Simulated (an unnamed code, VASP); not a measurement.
**Cross-check of Te2Mo between VASP and the unnamed code**

One calculation is typed for both programs; each brings its own data sets. How far apart do they land? Of the first pair: The structure shown is the start of the unnamed-code relaxation below; VASP solves that cell, so the two are compared at the walk's first step.

Main program and level: unnamed code; plane waves, with VASP 6.6.1 beside it; PBEsol.

## 1. Set-up

The cell holds 3 atoms: 1 Mo and 2 Te. Its edges and angles: a = 3.430 Å, b = 3.507 Å, c = 30.424 Å, α = 90.0°, β = 90.0°, γ = 119.3°. Vacuum lies along c.

Structure file:

```cif
data_structure
_symmetry_space_group_name_H-M 'P 1'
_symmetry_Int_Tables_number 1
_cell_length_a 3.4296
_cell_length_b 3.5071
_cell_length_c 30.4240
_cell_angle_alpha 90.000
_cell_angle_beta 90.000
_cell_angle_gamma 119.272
_cell_volume 319.21
loop_
_atom_site_label
_atom_site_type_symbol
_atom_site_fract_x
_atom_site_fract_y
_atom_site_fract_z
_atom_site_occupancy
Mo1 Mo 0.00000 0.00000 0.32869 1
Te2 Te 0.33132 0.66264 0.38946 1
Te3 Te 0.66868 0.33736 0.26792 1
```

## 2. The unnamed code: relaxation, PBEsol

The unnamed code runs on its PAW soft_1 files.

The two programs are compared at the cell with which this relaxation starts, whose forces are those of its first step.

Input file input.yaml:

```yaml
crystal:
  lattice:
    - [3.4296028271, 0.0, 0.0]
    - [-1.7148014135, 3.0592268683, 0.0]
    - [0.0, 0.0, 30.424]
  atoms:
    - { symbol: Mo, position: [0.0, 0.0, 0.328687878] }
    - { symbol: Te, position: [0.3313188092, 0.6626376185, 0.3894587094] }
    - { symbol: Te, position: [0.6686811908, 0.3373623815, 0.2679170466] }
  periodic: [true, true, false]
kpoints:
  mp_grid: { grid: [15, 15, 1] }
hamiltonian:
  xc: pbesol
  pseudopotentials: { kind: paw, paw: { folder: soft_1 }, xc_functional: pbe }
scf:
  occupations: { method: methfessel_paxton, width: 0.2 }
output:
  forces: true
  stress: true
  eigenvalues: true
relax:
  adjacent_minimum: "off"
  f_tol: 0.001
  max_steps: 60
```

Command:

```console
> dft run input.yaml --threads 4 --pin off --max-ram 16384MiB --backend cpu --events-out ev --progress --plain --runs-dir out
```

Numbers of over 12 decimals in the logs are rounded to 6 here.

Log:

```text
Warning: output.stress: scf.convergence.dr2_threshold = 1e-9 eV (the default of a walk held to its f_tol) is looser than the 3e-10 eV advised for a printed stress (1e-10 eV for each atom of the cell: 3). What an SCF threshold leaves in a stress goes as its square root, and in the free energy as the threshold itself, and one threshold admits the most on a small cell: [figures from the program's tests cut] Every solve  [...]
Engine: dft, aarch64-unknown-linux-gnu
Pseudopotentials: kind: paw
Pseudopotential: Mo, paw, valence charge 14, recommended cutoff 420 eV (normal), soft_1/Mo.paw
Pseudopotential: Te, paw, valence charge 16, recommended cutoff 420 eV (normal), soft_1/Te.paw
Functional definition: PBEsol
  exchange = pbesol_x
  correlation = pbesol_c
Crystal: 3 atoms, lattice volume = 319.207 Å³
Basis set: ecut = 420 eV, 6179 PW (Γ), exchange–correlation on 48×48×432 points (8 copies of the dense FFT grid, shifted against one another)
Bands: 28, of which v1, the nominal top of the filled ones, is band 23 counted from 1 (22 counted from 0)
Symmetry: 4 space group operations
Space group: C2/m (ITA 12), of the structure as read, at distance tolerance 6.8e-5 Å
k-points: 64 of 225
Non-local potential: Mo, projectors of the file, l = 0: 3, l = 1: 2, l = 2: 2, l = 3: 1
Non-local potential: Te, projectors of the file, l = 0: 2, l = 1: 2, l = 2: 2, l = 3: 1
PAW form: soft (Blöchl's): semilocal exchange-correlation on the pseudo side does not see the compensation charge
PAW frozen core: Mo, regenerated for the run's functional, and the local potential with it (the file was generated under x = pbe(κ = 0.804, μ = 0.219515), c = pbe(β = 0.066725))
PAW frozen core: Te, regenerated for the run's functional, and the local potential with it (the file was generated under x = pbe(κ = 0.804, μ = 0.219515), c = pbe(β = 0.066725))
PAW one-centre angular grid: Mo, 590 points (default); XC on 64 Gauss nodes
PAW one-centre angular grid: Te, 590 points (default); XC on 64 Gauss nodes
Initial density: superposition of atomic densities (neutral atoms: chi_scale 0, normalization atom)
Initial wavefunctions: pseudopotential atomic-orbital guess
Functional: x = pbesol(κ = 0.804, μ = 0.123457), c = pbesol(β = 0.046)
SCF iter   1: F=—  HF=-18701.691186 eV  |F-HF|=—  |Δ(HF+E_count)|=         —  Δρ=2.41e-2  dr2=2.55e0  ethr=3.10e-3  ⟨swp⟩=15.6  Hψ=13875  notcnv=0
preconditioner: auto → LDOS  [metal: Δε(μ)=0.033 eV  Ē_g=7.647 eV  σ=0.200 eV  W_gap=0.14  n_scr=18 (ndim 8)  ℏωp=8.8 eV  f_vac=0.736  D(μ)=1.10/eV (n_scr^D=6)  β→1.0]
SCF iter   2: F=—  HF=-18701.412587 eV  |F-HF|=—  |Δ(HF+E_count)|=   2.79e-1  S|Δr|=    0.00e0  Δρ=2.03e-2  dr2=1.83e0  ethr=3.10e-3  ⟨swp⟩=4.2  Hψ=5000  notcnv=0
SCF iter   3: F=—  HF=-18700.967184 eV  |F-HF|=—  |Δ(HF+E_count)|=   4.45e-1  S|Δr|=    0.00e0  Δρ=3.59e-3  dr2=6.71e-2  ethr=3.10e-3  ⟨swp⟩=3.8  Hψ=4677  notcnv=0  defer=1
SCF iter   4: F=—  HF=-18700.954065 eV  |F-HF|=—  |Δ(HF+E_count)|=   1.31e-2  S|Δr|=    0.00e0  Δρ=6.28e-4  dr2=2.09e-3  ethr=1.46e-4  ⟨swp⟩=2.9  Hψ=3381  notcnv=0  defer=2
SCF iter   5: F=—  HF=-18700.953551 eV  |F-HF|=—  |Δ(HF+E_count)|=   5.14e-4  S|Δr|=    0.00e0  Δρ=2.27e-4  dr2=3.97e-4  ethr=4.55e-6  ⟨swp⟩=4.2  Hψ=4718  notcnv=0  defer=2
SCF iter   6: F=—  HF=-18700.953538 eV  |F-HF|=—  |Δ(HF+E_count)|=   1.24e-5  S|Δr|=    0.00e0  Δρ=5.29e-5  dr2=5.98e-6  ethr=8.63e-7  ⟨swp⟩=3.3  Hψ=3384  notcnv=0  defer=2
SCF iter   7: F=—  HF=-18700.953637 eV  |F-HF|=—  |Δ(HF+E_count)|=   9.81e-5  S|Δr|=    0.00e0  Δρ=1.10e-5  dr2=4.09e-7  ethr=1.30e-8  ⟨swp⟩=4.2  Hψ=4445  notcnv=0  defer=2
iter 8 did not close the SCF: its close was put off until two iterations running show no level that it waits for move by more than its bar (scf_convergence_deferred on its scf_iter line)
SCF iter   8: F=-18700.953637 eV  HF=-18700.953637 eV  |F-HF|=3.28e-8  |Δ(HF+E_count)|=   4.72e-7  S|Δr|=    0.00e0  Δρ=2.10e-6  dr2=1.78e-8  ethr=2.17e-10  ⟨swp⟩=15.6  Hψ=12030  notcnv=0
[...]
SCF iter   3: F=—  HF=-18700.950037 eV  |F-HF|=—  |Δ(HF+E_count)|=   7.57e-4  S|Δr|=    0.00e0  Δρ=1.09e-4  dr2=7.15e-5  ethr=1.29e-5  ⟨swp⟩=2.7  Hψ=2535  notcnv=0  defer=2
SCF iter   4: F=—  HF=-18700.950115 eV  |F-HF|=—  |Δ(HF+E_count)|=   7.81e-5  S|Δr|=    0.00e0  Δρ=2.00e-5  dr2=1.64e-6  ethr=1.55e-7  ⟨swp⟩=4.0  Hψ=3613  notcnv=0  defer=2
iter 5 did not close the SCF: its close was put off until two iterations running show no level that it waits for move by more than its bar (scf_convergence_deferred on its scf_iter line)
SCF iter   5: F=-18700.950115 eV  HF=-18700.950115 eV  |F-HF|=4.51e-8  |Δ(HF+E_count)|=   4.45e-8  S|Δr|=    0.00e0  Δρ=4.74e-6  dr2=6.45e-8  ethr=1.26e-9  ⟨swp⟩=15.5  Hψ=12231  notcnv=0
iter 6 did not close the SCF: its close was put off until two iterations running show no level that it waits for move by more than its bar (scf_convergence_deferred on its scf_iter line)
SCF iter   6: F=-18700.950115 eV  HF=-18700.950115 eV  |F-HF|=1.17e-8  |Δ(HF+E_count)|=   5.13e-8  S|Δr|=    0.00e0  Δρ=1.24e-6  dr2=6.31e-9  ethr=1.40e-10  ⟨swp⟩=4.0  Hψ=8050  notcnv=0
SCF iter   7: F=-18700.950115 eV  HF=-18700.950115 eV  |F-HF|=1.71e-9  |Δ(HF+E_count)|=   1.29e-8  S|Δr|=    0.00e0  Δρ=3.74e-7  dr2=5.74e-10  ethr=1.37e-11  ⟨swp⟩=3.5  Hψ=7458  notcnv=0
SCF 2 converged in 7 iterations: F = -18700.950115 eV  dr2 = 5.74e-10
relax step   2: F+E_penalty+E_count = -18700.95011513 eV  Δ(F+E_penalty+E_count) = +3.522e-3 eV  max|allowed force component| = 2.255e-1 eV/Å  Δτ_max = 0.0300 Å  (7 SCF iters, dr2 threshold 5.78e-7 eV, rejected (line search))
[...]
relax step   3: F+E_penalty+E_count = -18700.95461044 eV  Δ(F+E_penalty+E_count) = -9.734e-4 eV  max|allowed force component| = 1.430e-3 eV/Å  Δτ_max = 0.0098 Å  (8 SCF iters, dr2 threshold 1.00e-7 eV, accepted)
[...]
relax step   4: F+E_penalty+E_count = -18700.95461044 eV  Δ(F+E_penalty+E_count) = +4.366e-11 eV  max|allowed force component| = 1.430e-3 eV/Å  Δτ_max = 0.0000 Å  (2 SCF iters, accepted)
[...]
relax step   5: F+E_penalty+E_count = -18700.95461082 eV  Δ(F+E_penalty+E_count) = -3.779e-7 eV  max|allowed force component| = 4.149e-6 eV/Å  Δτ_max = 0.0003 Å  (4 SCF iters, accepted)
SCF converged after 4 iterations
Stability not checked: this state was not tested for a lower state beside it, because cold or Methfessel-Paxton smearing, or corrected tetrahedra, fill the levels in a way that the test cannot read (fill_not_monotonic; see scf.lower_state_search)
Free energy (F): -18700.954611 eV
Harris-Foulkes:  -18700.954611 eV  (|F-HF|=2.76e-10)
Internal energy: -18700.957624 eV  (E = F + TS)
E sigma→0 (E₀):  -18700.955364 eV
Entropy (-TS):   0.003013 eV (1.004 meV/atom)
Fermi energy:    -4.250588 eV
Step filling:    the computed levels leave a gap of 0.0227 eV = 0.1 smearing widths at the electron count; against every level under it full and every level over it empty, smearing changes F+E_penalty+E_count by +1.436 meV and its σ→0 estimate by +0.682 meV
--- Per-component energies (eV) ---
  E_band       = -1363.756916
  E_kinetic    = 768.253817
  E_local      = -108692.760871  (includes V_loc(G=0)·N_el)
  E_nonlocal   = 289.022246
  E_hartree    = 53824.947067
  E_xc         = -418.062771
  E_vxc        = -422.784696  (∫ρ·V_xc dr)
  E_paw        = -12342.923209  (= ΣΔE_a)
  E_vpaw       = -955.382306  (= ΣTr[D̂ρ^β])
  E_aug_tail   = 0.000219  (compensation charges beyond the density's cutoff)
  E_ewald      = 47869.606956
  E_core_change = 0.958922  (= ΣΔE_core)
  E_smearing   = 0.003013  (= −TS)
  E_closure    = 0.000000  (closes the sum)
  Σ components = -18700.954611   (vs F -18700.954611, Δ=0.00e0)
--- Forces (eV/Å), atoms counted from 1 ---
  atom   1  Mo     0.00000000     0.00000000     0.00000000
  atom   2  Te     0.00000000     0.00000415    -0.00000013
  atom   3  Te    -0.00000000    -0.00000415     0.00000013
  max |Σ_I F_I| component: 0.00e0 eV/Å
--- 2D stress c σ (N/m, compression-positive) ---
        0.074984      -0.000000       0.000000
       -0.000000      -2.591263       0.000000
        0.000000       0.000000       0.000000
  P = ½ c Tr σ = -1.2581 N/m
--- Band table (eV; the first three rows and the last of 64) ---
  k-point 0: bands = [... 19 lower, -6.6731, -5.6133, -5.1730, -4.9519, -2.9581, -2.6454, -0.7044, -0.6318, ... 1 higher]
  k-point 1: bands = [... 19 lower, -6.6166, -5.6264, -5.3063, -5.0280, -3.2098, -2.6205, -1.1568 (-1.1568°), -0.6040, ... 1 higher]
  k-point 2: bands = [... 19 lower, -6.4819, -5.8891, -5.5141, -5.1913, -3.6068, -2.6100, -1.9714, -0.8293, ... 1 higher]
  k-point 63: bands = [... 19 lower, -7.7593, -7.5105, -6.7579, -4.5446, -4.1795, -3.1209, -2.8668, -1.1199, ... 1 higher]
  ° read free of the cell's end (the report's vacuum.weakly_bound_levels)
--- Relaxed structure (5 steps of the walk, 4 accepted, 0 SCFs on fresh bases) ---
  F+E_penalty+E_count = -18700.95461082 eV   max|allowed force component| = 4.149e-6 eV/Å
  cell:  # Å, volume = 319.2066 Å³
    - [3.4296028271, -2.8026643118555968e-11, 0.0]
    - [-1.714801413525, 3.059227, 0.0]
    - [0.0, 0.0, 30.424]
  atoms:
    - { symbol: Mo, position: [0, 0, 0.328687878] }
    - { symbol: Te, position: [0.330354, 0.660709, 0.389192] }
    - { symbol: Te, position: [0.669646, 0.339291, 0.268183] }
```

The job ended after 46 s (4 threads of Arm Neoverse V1, shared host; peak memory 0.95 GiB).

In the SCF lines HF is the Harris–Foulkes energy and dr2 the Hartree energy of the density residual, in eV; the loop may stop once dr2 is under the threshold and the program's other checks hold. Hψ counts applications of the Hamiltonian.

## 3. VASP: single point, PBEsol, start cell, pair 1

The same cell, functional, mesh and smearing now go to VASP, with its own data sets.

Lines of VASP's logs that name or quote its potential files are left out.

Input file INCAR:

```
SYSTEM = Te2Mo
PREC = Accurate
ENCUT = 400
EDIFF = 1E-06
NELM = 120
ISMEAR = 1
SIGMA = 0.2
LREAL = .FALSE.
ALGO = Normal
GGA = PS
NBANDS = 19
LASPH = .TRUE.
LORBIT = 11
LWAVE = .FALSE.
LCHARG = .FALSE.
ISIF = 2
LDIPOL = .TRUE.
IDIPOL = 3
DIPOL = 0.5 0.5 0.329
LVHAR = .TRUE.
GGA_COMPAT = .FALSE.
NELMDL = -8
KPAR = 2
```

Input file POSCAR:

```
Te2Mo
1.0
    3.4296028271      0.0000000000      0.0000000000
   -1.7148014135      3.0592268683      0.0000000000
    0.0000000000      0.0000000000     30.4240000000
Mo Te
1 2
Direct
    0.0000000000      0.0000000000      0.3286878780
    0.3313188301      0.6626376602      0.3894587168
    0.6686811699      0.3373623398      0.2679170392
```

Input file KPOINTS:

```
Automatic mesh
0
Gamma
15 15 1
0 0 0
```

PAW data sets: Mo_sv and Te (PBE family, release 64).

Command:

```console
> mpirun -np 2 vasp_std
```

Log:

```text
[banner, memory and clock lines left out]
running    2 mpi-ranks, on    1 nodes
 distrk:  each k-point on    1 cores,    2 groups
 distr:  one band on    1 cores,    1 groups

 POSCAR found type information on POSCAR MoTe
 POSCAR found :  2 types and       3 ions
|                                                                             |
|               ----> ADVICE to this user running VASP <----                  |
|                                                                             |
|     You enforced a specific xc type in the INCAR file but a different       |
|     [... a line on the potential file left out ...]
|     I HOPE YOU KNOW WHAT YOU ARE DOING!                                     |
|                                                                             |

 LDA part: xc-table for (Slater+PW92), standard interpolation
 POSCAR, INCAR and KPOINTS ok, starting setup
 FFT: planning ... GRIDC
 FFT: planning ... GRID_SOFT
 FFT: planning ... GRID
 WAVECAR not read
 entering main loop
       N       E                     dE             d eps       ncg     rms          rms(c)
DAV:   1     0.115677432973E+03    0.11568E+03   -0.11121E+04  3456   0.812E+02
DAV:   2    -0.101475897293E+02   -0.12583E+03   -0.12394E+03  3434   0.179E+02
DAV:   3    -0.196404918704E+02   -0.94929E+01   -0.93986E+01  3418   0.434E+01
DAV:   4    -0.198421744772E+02   -0.20168E+00   -0.20073E+00  3611   0.648E+00
DAV:   5    -0.198443792714E+02   -0.22048E-02   -0.22042E-02  3277   0.736E-01
DAV:   6    -0.198444493169E+02   -0.70046E-04   -0.70044E-04  3664   0.104E-01
DAV:   7    -0.198444501001E+02   -0.78314E-06   -0.78296E-06  3290   0.106E-02
DAV:   8    -0.198444501180E+02   -0.17946E-07   -0.17716E-07  2712   0.146E-03    0.158E+01
DAV:   9    -0.193899222531E+02    0.45453E+00   -0.48886E+00  2516   0.124E+01    0.612E+00
DAV:  10    -0.194352467558E+02   -0.45325E-01   -0.59726E+00  2599   0.109E+01    0.473E+00
DAV:  11    -0.190856534956E+02    0.34959E+00   -0.18874E+00  2547   0.657E+00    0.145E+00
DAV:  12    -0.190903657195E+02   -0.47122E-02   -0.11592E-01  2950   0.179E+00    0.889E-01
DAV:  13    -0.190827065624E+02    0.76592E-02   -0.44466E-02  2687   0.119E+00    0.189E-01
DAV:  14    -0.190827121744E+02   -0.56120E-05   -0.13121E-03  3117   0.211E-01    0.119E-01
[...]
DAV:  20    -0.190833048114E+02   -0.59753E-04   -0.41421E-06  2829   0.794E-03    0.401E-03
DAV:  21    -0.190833352239E+02   -0.30413E-04   -0.18522E-06  2467   0.746E-03    0.730E-03
DAV:  22    -0.190833510733E+02   -0.15849E-04   -0.37969E-07  2275   0.209E-03    0.334E-03
DAV:  23    -0.190833587279E+02   -0.76546E-05   -0.30747E-07  2127   0.279E-03    0.536E-04
DAV:  24    -0.190833644171E+02   -0.56891E-05   -0.20297E-07  2214   0.151E-03    0.160E-03
DAV:  25    -0.190833663680E+02   -0.19510E-05   -0.21256E-08  1951   0.677E-04    0.689E-04
DAV:  26    -0.190833681534E+02   -0.17854E-05   -0.24991E-08  1872   0.491E-04    0.393E-04
DAV:  27    -0.190833688002E+02   -0.64682E-06   -0.69336E-09  1749   0.335E-04
   1 F= -.19083369E+02 E0= -.19084438E+02  d E =0.320627E-02
```

From OUTCAR (step 3):

```text
ion  position               nearest neighbor table
   1  0.000  0.000  0.329-   3 2.72   2 2.72   3 2.72   2 2.72   3 2.74   2 2.74
   2  0.331  0.663  0.389-   1 2.72   1 2.72   1 2.74
   3  0.669  0.337  0.268-   1 2.72   1 2.72   1 2.74

  LATTYP: Found a base centered orthorhombic cell.
 ALAT       =     3.4296028271
 B/A-ratio  =     1.7840123318
 C/A-ratio  =     8.8709980525

 Subroutine GETGRP returns: Found  4 space group operations
 (whereof  2 operations were pure point group operations)

The static configuration has the point symmetry C_1h.
 The point group associated with its full space group is C_2h.

 Found     64 irreducible k-points:

   k-points           NKPTS =     64   k-points in BZ     NKDIM =     64   number of bands    NBANDS=     19

   dimension x,y,z NGX =    24 NGY =   24 NGZ =  200
   dimension x,y,z NGXF=    48 NGYF=   48 NGZF=  400

   ENCUT  =  400.0 eV  29.40 Ry    5.42 a.u.   5.59  5.72 49.61*2*pi/ulx,y,z

   NELECT =      26.0000    total number of electrons

 k-points in reciprocal lattice and weights: Automatic mesh
   0.00000000  0.00000000  0.00000000       0.004
   0.06666667  0.00000000  0.00000000       0.018
   0.13333333  0.00000000  0.00000000       0.018
   0.20000000 -0.00000000  0.00000000       0.018
   0.26666667  0.00000000  0.00000000       0.018
   0.33333333  0.00000000  0.00000000       0.018
   0.40000000  0.00000000  0.00000000       0.018
   0.46666667 -0.00000000  0.00000000       0.018
   0.00000000  0.06666667  0.00000000       0.009
[...]
0.00000000  0.46666667  0.00000000       0.009
   0.06666667  0.46666667  0.00000000       0.009

 dipolmoment           0.000000      0.000000      0.000003 electrons x Angstroem

 average (electrostatic) potential at core
       1 -83.0901       2 -95.8474       3 -95.8474

 E-fermi :  -1.2478

 k-point     1 :       0.0000    0.0000    0.0000
  band No.  band energies     occupation
    ...
      9      -3.8736      2.00000
     10      -3.6430      2.00000
     11      -2.6177      2.00000
     12      -2.1490      2.00000
     13      -1.9385      2.00001
     14       0.0682     -0.00000
     15       0.3765     -0.00000
     16       2.2855     -0.00000
     17       2.3720     -0.00000
     18       2.5123     -0.00000
    ...

 k-point     2 :       0.0667    0.0000    0.0000
  band No.  band energies     occupation
    ...
      9      -3.8021      2.00000
     10      -3.4652      2.00000
     11      -2.6273      2.00000
     12      -2.2291      2.00000
     13      -2.0573      2.00000
     14      -0.0518     -0.00000
     15       0.2137     -0.00000
     16       1.9730     -0.00000
     17       2.2482     -0.00000
     18       2.4518     -0.00000
    ...

 k-point     3 :       0.1333    0.0000    0.0000
  band No.  band energies     occupation
    ...
      9      -3.7314      2.00000
     10      -3.3431      2.00000
     11      -2.8083      2.00000
     12      -2.3968      2.00000
     13      -2.3207      2.00000
     14      -0.5127     -0.00000
     15       0.1738     -0.00000
     16       1.1546     -0.00000
     17       1.9955     -0.00000
     18       2.6783     -0.00000
    ...

  Total       -0.1102294     -1.9472309     -0.3557772     -0.0000000     -0.1204513     -0.0000000
  in kB       -0.5532687     -9.7736370     -1.7857344     -0.0000000     -0.6045753     -0.0000000
  external PRESSURE =      -4.0375467 kB  Pullay stress =       0.0000000 kB

  energy-cutoff  :      400.00
  volume of cell :      319.21
      direct lattice vectors                 reciprocal lattice vectors
     3.429602827  0.000000000  0.000000000     0.291578953  0.163439987  0.000000000
    -1.714801414  3.059226868  0.000000000     0.000000000  0.326879974  0.000000000
     0.000000000  0.000000000 30.424000000     0.000000000  0.000000000  0.032868788

 POSITION                                       TOTAL-FORCE (eV/Angst)
 -----------------------------------------------------------------------------------
      0.00000      0.00000     10.00000         0.000000      0.000000      0.000000
      0.00000      2.02716     11.84889        -0.000000     -0.032956     -0.068599
      1.71480      1.03207      8.15111         0.000000      0.032956      0.068599
 -----------------------------------------------------------------------------------
    total drift:                               -0.000000     -0.000000      0.000037

  FREE ENERGIE OF THE ION-ELECTRON SYSTEM (eV)
  ---------------------------------------------------
  free  energy   TOTEN  =       -19.0833688002 eV

  energy  without entropy=      -19.0865750660  energy(sigma->0) =      -19.08443756

 vacuum level on the upper side and lower side of the slab         3.012         3.012

 total charge
# of ion       s       p       d       tot
------------------------------------------
    1        2.254   6.147   3.965  12.365
    2        1.387   1.957   0.064   3.407
    3        1.387   1.957   0.064   3.407
--------------------------------------------------
tot          5.027  10.060   4.093  19.180

[... 3 further parts left out ...]
```

This run has no spin polarisation, so a moment on Mo, if there is one, isn't seen.

## 4. Differences

Known differences besides the potentials themselves: the unnamed code cuts the interaction across the vacuum, VASP repeats the sheet with a dipole correction (LDIPOL); the data sets hold 46 valence electrons in the unnamed code (on its PAW soft_1 files) and 26 in VASP; the cutoff is 420 eV in the unnamed code and 400 eV in VASP; the unnamed code makes its cores anew for this functional, VASP keeps those of its PBE data sets. Total energies have different zeros and are not compared.

Forces (eV/Å; atoms numbered as in POSCAR):

| atom | unnamed code x, y, z | VASP x, y, z |
| --- | --- | --- |
| Mo1 | 0.000, 0.000, 0.000 | 0.000, 0.000, 0.000 |
| Te2 | 0.000, -0.032, -0.096 | 0.000, -0.033, -0.069 |
| Te3 | 0.000, 0.032, 0.096 | 0.000, 0.033, 0.069 |

The forces differ by 13 meV/Å r.m.s., which is 36.2 % of the r.m.s. force of 0.036 eV/Å (both taken over all components). Where the cell holds vacuum, a pressure given here is an average over it and none of the material.

## 5. What the set-up changes

Further runs change the set-up of one program: the unnamed code's method, potentials or start, or VASP's data sets, cutoff or form of LDA. The table gives that difference for each run.

| run | r.m.s. force difference (meV/Å) |
| --- | --- |
| as above | 13 |
| VASP with the data sets Mo and Te_sv_GW and a cutoff of 520 eV | 20 |

[end of part 1 of 2]

[Lines on the potential files, build, host, timing and source positions are cut from VASP's logs without a mark.]

[Logs are printed without paths, hosts, clocks, repeated set-up lines and the standing remarks that a program may print on its own settings, such as how far it seeks lower states.]

[Hosts, paths, dates, database ids (printed as entryN), source tags and the programs' standing remarks are cut or masked in the printed files.]

[VASP runs that did not converge can be left out without a line of their own.]
